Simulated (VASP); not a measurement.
Calculation: PBE GGA, VASP's PBE PAW potentials (set 64) (plane waves; VASP 6.6.1).

VASP ran on this input.

File POSCAR:
```
CdSe
1
    0.0000000000     3.0716743057     3.0716743057
    3.0716743057     0.0000000000     3.0716743057
    3.0716743057     3.0716743057     0.0000000000
Cd Se
1 1
Direct
  0.0000000000   0.0000000000   0.0000000000
  0.2500000000   0.2500000000   0.2500000000
```

File KPOINTS:
```
Automatic mesh
0
Gamma
6 6 6
0 0 0
```

**INCAR**
```
# general
SYSTEM =CdSe
PREC   =Accurate
ENCUT  =520   # plane-wave cut-off (eV)
LREAL  =.FALSE.
LASPH  =.TRUE.   # aspherical one-centre terms

# electronic loop
EDIFF  =1E-6   # SCF stop (eV)
NELM   =100   # most electronic steps
ALGO   =Normal
LMAXMIX=4   # l cut-off of mixed one-centre charges

# smearing
ISMEAR =0   # Gaussian
SIGMA  =0.05   # width (eV)

# functional
GGA    =PE

# output
LWAVE  =.TRUE.
LCHARG =.FALSE.
```

POTCAR, in this order: Cd Se (PBE.64 set). Program: vasp_std.

Question: What does the run give for the energy per atom (σ→0), pressure, band gap (on the k-mesh)?

Answer: 
```
Quantity                           Value
------------------------  --------------
energy per atom (σ→0)     -2.744 eV/atom
band gap (on the k-mesh)         0.54 eV
pressure                        1.52 GPa
```

OSZICAR:
```
...
DAV:   6    -0.550730907188E+01    0.36148E+00   -0.67964E-01   560   0.107E+01    0.479E+00
DAV:   7    -0.548617116538E+01    0.21138E-01   -0.16262E-01   456   0.306E+00    0.209E+00
DAV:   8    -0.548704396058E+01   -0.87280E-03   -0.14730E-02   431   0.180E+00    0.241E-01
DAV:   9    -0.548719410010E+01   -0.15014E-03   -0.20324E-03   471   0.671E-01    0.499E-02
DAV:  10    -0.548726458617E+01   -0.70486E-04   -0.22897E-04   436   0.222E-01    0.458E-02
DAV:  11    -0.548731293931E+01   -0.48353E-04   -0.84886E-05   421   0.724E-02    0.142E-02
DAV:  12    -0.548731194301E+01    0.99630E-06   -0.70094E-06   496   0.390E-02
   1 F= -.54873119E+01 E0= -.54873119E+01  d E =-.931818E-11
```

The compound is CdSe in the zinc blende structure, whereas wurtzite is the usual form. The cell is not at this level's equilibrium volume: the positive pressure shows that it is somewhat compressed, and the gap belongs to this compressed cell.
